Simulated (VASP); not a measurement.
# Rh (Fm-3m) in VASP: notebook

Runs on Rh. Level: PBE. Tasks: single point.

Everything below comes from runs of VASP 6.6.1. Logs are shortened: lines on timing, memory, paths and dates and some standing lists are left out, and cuts for length are marked.

**1. The structure**

The structure is cubic, space group Fm-3m (No. 225). Conventional cell: a = 3.832 Å, b = 3.832 Å, c = 3.832 Å, α = 90.00°, β = 90.00°, γ = 90.00°. Around Rh (site symmetry m-3m) lie 12 Rh at 2.71 Å.

The cell was built by a generator and needn't be a form met in nature.

**2. Single point, PBE**

INCAR

```
  PREC = Accurate
  ENCUT = 520
  EDIFF = 1E-6
  ISMEAR = -1
  SIGMA = 0.1
  LREAL = F
  LASPH = T
  NELM = 100
  ALGO = Normal
  ISIF = 2
  LWAVE = F
  LCHARG = T
  GGA = PE
  LELF = T
  LVHAR = T
  NBANDS = 30
```

KPOINTS

```
Automatic mesh
0
Gamma
  18 18 5
```

POSCAR

```
Rh
1.0
    2.7100000000      0.0000000000      0.0000000000
   -1.3550000000      2.3469288443      0.0000000000
    0.0000000000      0.0000000000      6.6374493851
Rh
3
Direct
    0.0000000000      0.0000000000      0.0000000000
    0.3333333333      0.6666666667      0.3333333333
    0.6666666667      0.3333333333      0.6666666667
```

Potentials or basis: VASP PAW PBE potentials, release 64 (Rh_pv).

Run with:

```console
$ cat potpaw_PBE.64/Rh_pv/POTCAR > POTCAR
$ mpirun -np 1 vasp_std > vasp.out
```

OUTCAR:

```text
PREC = Accurate
   ENCUT = 520
   EDIFF = 1E-6
   ISMEAR = -1
   LREAL = F
   LASPH = T
   NELM = 100
   ISIF = 2
   GGA = PE

 ion  position               nearest neighbor table
   1  0.000  0.000  0.000-   2 2.71   3 2.71   3 2.71   2 2.71   3 2.71   2 2.71
   2  0.333  0.667  0.333-   1 2.71   1 2.71   1 2.71   3 2.71   3 2.71   3 2.71
   3  0.667  0.333  0.667-   1 2.71   1 2.71   1 2.71   2 2.71   2 2.71   2 2.71

  LATTYP: Found a hexagonal cell.
 ALAT       =     2.7100000000
 C/A-ratio  =     2.4492433155

  Lattice vectors:

 A1 = (   2.7100000000,   0.0000000000,   0.0000000000)
 A2 = (  -1.3550000000,   2.3469288443,   0.0000000000)
 A3 = (   0.0000000000,   0.0000000000,   6.6374493851)

Analysis of symmetry for initial positions (statically):
=====================================================================
 Subroutine PRICEL returns following result:

  LATTYP: Found a trigonal (rhomboedric) cell.
 ALAT       =     2.7098182463
 COS(alpha) =     0.4999329254

  Lattice vectors:

 A1 = (   1.3549999997,   0.7823096149,  -2.2124831288)
 A2 = (   0.0000000001,  -1.5646192296,  -2.2124831281)
 A3 = (  -1.3549999999,   0.7823096147,  -2.2124831281)

   3 primitive cells build up your supercell.

 Routine SETGRP: Setting up the symmetry group for a
 hexagonal supercell.

 Subroutine GETGRP returns: Found 12 space group operations
 (whereof 12 operations were pure point group operations)
 out of a pool of 24 trial point group operations.

The static configuration has the point symmetry D_3d.

Analysis of symmetry for dynamics (positions and initial velocities):
=====================================================================
 Subroutine PRICEL returns following result:

  LATTYP: Found a trigonal (rhomboedric) cell.
 ALAT       =     2.7098182463
 COS(alpha) =     0.4999329254

  Lattice vectors:

 A1 = (   1.3549999997,   0.7823096149,  -2.2124831288)
 A2 = (   0.0000000001,  -1.5646192296,  -2.2124831281)
 A3 = (  -1.3549999999,   0.7823096147,  -2.2124831281)

   3 primitive cells build up your supercell.

 Routine SETGRP: Setting up the symmetry group for a
 hexagonal supercell.

 Subroutine GETGRP returns: Found 12 space group operations
 (whereof 12 operations were pure point group operations)
 out of a pool of 24 trial point group operations.

The dynamic configuration has the point symmetry D_3d.

 Subroutine INISYM returns: Found 12 space group operations
 (whereof 12 operations are pure point group operations),
 and found     3 'primitive' translations

----------------------------------------------------------------------------------------

                                     Primitive cell

  volume of cell :      14.0718

  direct lattice vectors                    reciprocal lattice vectors
     1.355000000  0.782309615 -2.212483129     0.369003690  0.213044380 -0.150660283
     0.000000000 -1.564619230 -2.212483128     0.000000000 -0.426088760 -0.150660283
    -1.355000000  0.782309615 -2.212483128    -0.369003690  0.213044380 -0.150660283

  length of vectors
     2.709818246  2.709818246  2.709818246     0.451940429  0.451940429  0.451940429

  position of ions in fractional coordinates (direct lattice)
     0.000000000  0.000000000  0.000000000

  ion indices of the primitive-cell ions
   primitive index   ion index
                 1           1

----------------------------------------------------------------------------------------

 KPOINTS: Automatic mesh

Automatic generation of k-mesh.
 Grid dimensions read from file:
 generate k-points for:   18   18    5

 Generating k-lattice:

  Cartesian coordinates                     Fractional coordinates (reciprocal lattice)
     0.020500205  0.011835799  0.000000000     0.055555556 -0.000000000  0.000000000
     0.000000000  0.023671598  0.000000000     0.000000000  0.055555556  0.000000000
     0.000000000  0.000000000  0.030132057     0.000000000  0.000000000  0.200000000

  Length of vectors
     0.023671598  0.023671598  0.030132057

  Shift w.r.t. Gamma in fractional coordinates (k-lattice)
     0.000000000  0.000000000  0.000000000

 Subroutine IBZKPT returns following result:
 ===========================================

 Found    165 irreducible k-points:

 Following reciprocal coordinates:
            Coordinates               Weight
  0.000000  0.000000  0.000000      1.000000
  0.055556 -0.000000  0.000000      6.000000
  0.111111 -0.000000  0.000000      6.000000
  0.166667  0.000000  0.000000      6.000000
  0.222222  0.000000  0.000000      6.000000
  0.277778  0.000000  0.000000      6.000000
[... 16 lines left out ...]
  0.333333  0.111111  0.000000     12.000000
  0.388889  0.111111  0.000000     12.000000
 [... further k-points ...]
   k-points           NKPTS =    165   k-points in BZ     NKDIM =    165   number of bands    NBANDS=     30
   number of dos      NEDOS =    301   number of ions     NIONS =      3
   total plane-waves  NPLWV =  20000
   dimension x,y,z NGX =    20 NGY =   20 NGZ =   50
   dimension x,y,z NGXF=    40 NGYF=   40 NGZF=  100
   ions per type =               3
   NGX,Y,Z   is equivalent  to a cutoff of  12.27, 12.27, 12.52 a.u.
   NGXF,Y,Z  is equivalent  to a cutoff of  24.54, 24.54, 25.05 a.u.
 SYSTEM =  unknown system
   PREC   = accura    normal or accurate (medium, high low for compatibility)
   ISTART =      0    job   : 0-new  1-cont  2-samecut
   ICHARG =      2    charge: 1-file 2-atom 10-const
   ISPIN  =      1    spin polarized calculation?
   LNONCOLLINEAR =      F non collinear calculations
   LSORBIT =      F    spin-orbit coupling
   LASPH  =      T    aspherical Exc in radial PAW
   ENCUT  =  520.0 eV  38.22 Ry    6.18 a.u.   5.04  5.04 12.34*2*pi/ulx,y,z
   NELM   =    100;   NELMIN=  2; NELMDL= -5     # of ELM steps
   EDIFF  = 0.1E-05   stopping-criterion for ELM
   LREAL  =      F    real-space projection
   EDIFFG = 0.1E-04   stopping-criterion for IOM
   NSW    =      0    number of steps for IOM
   IBRION =     -1    ionic relax: 0-MD 1-quasi-New 2-CG
   NFREE  =      0    steps in history (QN), initial steepest desc. (CG)
   ISIF   =      2    stress and relaxation
   ISYM   =      2    0-nonsym 1-usesym 2-fastsym
   POTIM  = 0.5000    time-step for ionic-motion
   TEBEG  =    0.0;   TEEND  =   0.0 temperature during run
   PSTRESS=    0.0 pullay stress
   NELECT =      45.0000    total number of electrons
   NUPDOWN=      -1.0000    fix difference up-down
   EMIN   =  10.00;   EMAX   =-10.00  energy-range for DOS
   EFERMI =   0.00;   METHOD = LEGACY
   ISMEAR =    -1;   SIGMA  =   0.10  broadening in eV -4-tet -1-fermi 0-gaus
   EFERMI_NEDOS =   21; number of points for ismear=-14 and -15
   IALGO  =     38    algorithm
   IMIX   =      4    mixing-type and parameters
     AMIX     =   0.40;   BMIX     =  1.00
     AMIX_MAG =   1.60;   BMIX_MAG =  1.00
  volume/ion in A,a.u.               =      14.07        94.96
  Fermi-wavevector in a.u.,A,eV,Ry     =   1.672331  3.160247 38.051282  2.796690
  Thomas-Fermi vector in A             =   2.757497
   LORBIT       =      0    0 simple, 1 ext, 2 COOP (PROOUT), +10 PAW based schemes
   GGA     = PE    functional components
   LHFCALC =     F    Hartree Fock is set to
   AEXX    =    0.0000 exact exchange contribution
   IVDW    =     0    specifies the selected vdW correction
   LEPSILON=     F    determine dielectric tensor
   LRPA    =     F    only Hartree local field effects (RPA)
 non-spin polarized calculation
  energy-cutoff  :      520.00
  volume of cell :       42.22
 maximum number of plane-waves:      1152
   NGX = 11   NGY = 11   NGZ = 25

 number of electron      45.0000005 magnetization

 Free energy of the ion-electron system (eV)
  ---------------------------------------------------
  ext. energy  EPLUGINS =         0.00000000
  ---------------------------------------------------
  free energy    TOTEN  =       -21.84137443 eV

  energy without entropy =      -21.69984540  energy(sigma->0) =      -21.77060991

 E-fermi :  11.4720     XC(G=0): -13.8822

 val. band max:       11.4679289314   @ k =  -0.0556   0.4444   0.2000
 cond. band min:      11.4802362240   @ k =   0.2222   0.1667   0.0000
 fundamental gap:      0.0123072926
 Fermi energy:        11.4720158711

 k-point     1 :       0.0000    0.0000    0.0000
  band No.  band energies     occupation
      1     -35.3660      2.00000
      2     -35.3660      2.00000
      3     -34.9266      2.00000
      4     -34.9266      2.00000
      5     -34.9266      2.00000
      6     -34.9266      2.00000
[... 22 lines left out ...]
     29      23.6988      0.00000
     30      27.4926      0.00000

 k-point     2 :       0.0556   -0.0000    0.0000
  band No.  band energies     occupation
      1     -35.3637      2.00000
      2     -35.3633      2.00000
      3     -34.9491      2.00000
      4     -34.9397      2.00000
      5     -34.9304      2.00000
      6     -34.9211      2.00000
[... 22 lines left out ...]
     29      23.7525      0.00000
     30      27.6473      0.00000

 k-point     3 :       0.1111   -0.0000    0.0000
  band No.  band energies     occupation
      1     -35.3585      2.00000
      2     -35.3551      2.00000
      3     -34.9953      2.00000
      4     -34.9596      2.00000
      5     -34.9577      2.00000
      6     -34.9244      2.00000
[... 22 lines left out ...]
     29      23.9188      0.00000
     30      28.0721      0.00000

 k-point     4 :       0.1667    0.0000    0.0000
  band No.  band energies     occupation
      1     -35.3549      2.00000
      2     -35.3440      2.00000
      3     -35.0571      2.00000
      4     -35.0020      2.00000
      5     -35.0008      2.00000
      6     -34.9847      2.00000
[... 22 lines left out ...]
     29      24.1984      0.00000
     30      27.6628      0.00000

 k-point     5 :       0.2222    0.0000    0.0000
  band No.  band energies     occupation
      1     -35.3598      2.00000
      2     -35.3375      2.00000
      3     -35.1188      2.00000
      4     -35.0970      2.00000
      5     -35.0470      2.00000
      6     -35.0127      2.00000
[... 22 lines left out ...]
     29      24.5640      0.00000
     30      26.0674      0.00000
[... 526 lines left out ...]
     29      24.6760      0.00000
     30      25.3507      0.00000

 k-point    22 :       0.2778    0.1111    0.0000
  band No.  band energies     occupation
      1     -35.4051      2.00000
      2     -35.3898      2.00000
      3     -35.2933      2.00000
      4     -35.1549      2.00000
      5     -35.1198      2.00000
      6     -35.0666      2.00000
[... 22 lines left out ...]
     29      24.7191      0.00000
     30      25.1419      0.00000

 k-point    23 :       0.3333    0.1111    0.0000
  band No.  band energies     occupation
      1     -35.4372      2.00000
      2     -35.4244      2.00000
      3     -35.3650      2.00000
      4     -35.1392      2.00000
      5     -35.1262      2.00000
      6     -35.0869      2.00000
[... 22 lines left out ...]
     29      23.6841      0.00000
     30      23.9496      0.00000

 k-point    24 :       0.3889    0.1111    0.0000
  band No.  band energies     occupation
      1     -35.4605      2.00000
      2     -35.4452      2.00000
      3     -35.4166      2.00000
      4     -35.1353      2.00000
      5     -35.1163      2.00000
      6     -35.0927      2.00000
[... 22 lines left out ...]
     29      22.0348      0.00000
     30      23.2630      0.00000

 [... further k-points ...]
[... 5 lines left out ...]
  --------------------------------------------------------------------------------------
  -------------------------------------------------------------------------------------
  Total       -0.0132292     -0.0132292      0.0110663      0.0000000      0.0000000     -0.0000000
  in kB       -0.5020817     -0.5020817      0.4199927      0.0000000      0.0000000     -0.0000000
  external PRESSURE =      -0.1947236 kB  Pullay stress =       0.0000000 kB

 VOLUME and BASIS-vectors are now :
 -----------------------------------------------------------------------------
  energy-cutoff  :      520.00
  volume of cell :       42.22
      direct lattice vectors                 reciprocal lattice vectors
     2.710000000  0.000000000  0.000000000     0.369003690  0.213044380  0.000000000
    -1.355000000  2.346928844  0.000000000     0.000000000  0.426088760  0.000000000
     0.000000000  0.000000000  6.637449385     0.000000000  0.000000000  0.150660283

 POSITION                                       TOTAL-FORCE (eV/Angst)
 -----------------------------------------------------------------------------------
      0.00000      0.00000      0.00000         0.000000     -0.000000      0.000000
     -0.00000      1.56462      2.21248        -0.000000      0.000000     -0.000000
      1.35500      0.78231      4.42497        -0.000000     -0.000000      0.000000
 -----------------------------------------------------------------------------------
    total drift:                               -0.000000      0.000000      0.000000

  FREE ENERGIE OF THE ION-ELECTRON SYSTEM (eV)
  ---------------------------------------------------
  free  energy   TOTEN  =       -21.8413744294 eV

  energy  without entropy=      -21.6998453973  energy(sigma->0) =      -21.77060991
```

Run time: 1.7 min. Hardware: 1 thread of AMD EPYC 9R14 (Zen 4), shared host; peak memory 0.23 GiB.

What came out:

```yaml
Free_energy: -21.8414 eV
Pressure: 0.0 GPa
Band_gap_on_the_k_mesh: none (metal or under the smearing width)
```

Levels at points of the mesh, in eV from the Fermi level:
```tsv
k point	band 19	band 20	band 21	band 22	band 23	band 24	band 25	band 26
(0.00, 0.00, 0.00)	-2.78	-1.90	-1.90	-0.95	-0.95	-0.22	-0.22	-0.22
(0.50, 0.00, 0.00)	-2.21	0.53	0.61	0.61	0.96	0.96	3.25	3.49
```

Caveat: the run breaks the cell's symmetry a little.

**3. Single point, PBE**

INCAR

```
PREC = Accurate ; ENCUT = 520
EDIFF = 1E-6 ; ISMEAR = -1
SIGMA = 0.1 ; LREAL = False
LASPH = True ; NELM = 60
ALGO = Normal ; ISIF = 2
LWAVE = False ; LCHARG = False
GGA = PE ; NBANDS = 30
```

KPOINTS

```
regular mesh
0
Gamma
  18 18 5
```

POSCAR, as its differences from that of step 2:

```diff
@@ -4,3 +4,3 @@
    -1.3550000000      2.3469288443      0.0000000000
-    0.0000000000      0.0000000000      6.6374493851
+    0.0000000000      0.0000000000      6.6307007660
 Rh
```

Potentials or basis: VASP PAW PBE potentials, release 64 (Rh_pv).

Run with:

```console
$ cat potpaw_PBE.64/Rh_pv/POTCAR > POTCAR
$ mpirun -np 1 vasp_std > vasp.out
```

Run time: 85 s. Hardware: 1 thread of AMD EPYC 9R14 (Zen 4), shared host; peak memory 0.23 GiB.

It converged, with:

```
Free energy            : -21.8413 eV
Pressure               : 0.2 GPa
Band gap on the k mesh : none (metal or under the smearing width)
```

Stress tensor (GPa, compression positive):
```
0.09 0.00 0.00
0.00 0.09 0.00
0.00 0.00 0.55
```

Levels at points of the mesh, in eV from the Fermi level:
```csv
k point,band 19,band 20,band 21,band 22,band 23,band 24,band 25,band 26
"(0.00, 0.00, 0.00)",-2.78,-1.90,-1.90,-0.95,-0.95,-0.22,-0.22,-0.22
"(0.50, 0.00, 0.00)",-2.21,0.53,0.61,0.61,0.96,0.96,3.25,3.49
```
